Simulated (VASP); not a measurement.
Given:

```yaml
crystal:
  lattice:
    - [0.00000, 3.08817, 3.08817]
    - [3.08817, 0.00000, 3.08817]
    - [3.08817, 3.08817, 0.00000]
  atoms:
    - { symbol: Ba, position: [0.00000, 0.00000, 0.00000] }
    - { symbol: F, position: [0.25000, 0.25000, 0.25000] }
    - { symbol: F, position: [0.75000, 0.75000, 0.75000] }
```

Computed with PBEsol GGA, VASP's PBE PAW potentials (set 64) (plane waves; VASP). Settings: 600 eV cut-off, 6×6×6 Γ-centred mesh, Gaussian smearing of 0.050 eV, potentials Ba_sv F.

Stress in GPa, positive for a compressed cell; the cube axes lie along x, y and z, and the ions stay on their sites.

```
strain                                      σxx    σyy    σzz
----------------------------------------  -----  -----  -----
none                                       0.00   0.00   0.00
εxx = +1.0 %, εzz = +1.0 %                -1.34  -0.84  -1.34
εxx = -2.0 %, εyy = -2.0 %, εzz = -2.0 %   4.32   4.32   4.32
εxx = -1.0 %, εyy = -1.0 %                 1.46   1.46   0.96
εxx = -1.5 %, εyy = -1.5 %, εzz = -1.5 %   3.12   3.12   3.12
```

Q: Fit C11 and C12 to these rows, and predict the stress for εxx = -4.0 %, εyy = -4.0 %.

A: Least squares on Δσ_i = −C11 ε_i − C12 (ε_j + ε_k) over all components shown gives C11 = 103 GPa and C12 = 53 GPa, and so σxx, σyy, σzz = 6.26, 6.26, 4.26 GPa. The run gave 6.71, 6.71, 4.78 GPa; the difference holds the non-linear terms and numerical noise. Most rows are compressed and the crystal stiffens under compression, so the fitted C11 and C12 are effective values that lie above those of the unstrained crystal.

Left out are shears, moved atoms, failed runs and, from the fit, strains over 2.5 %.

The compound is BaF2 in the fluorite structure.
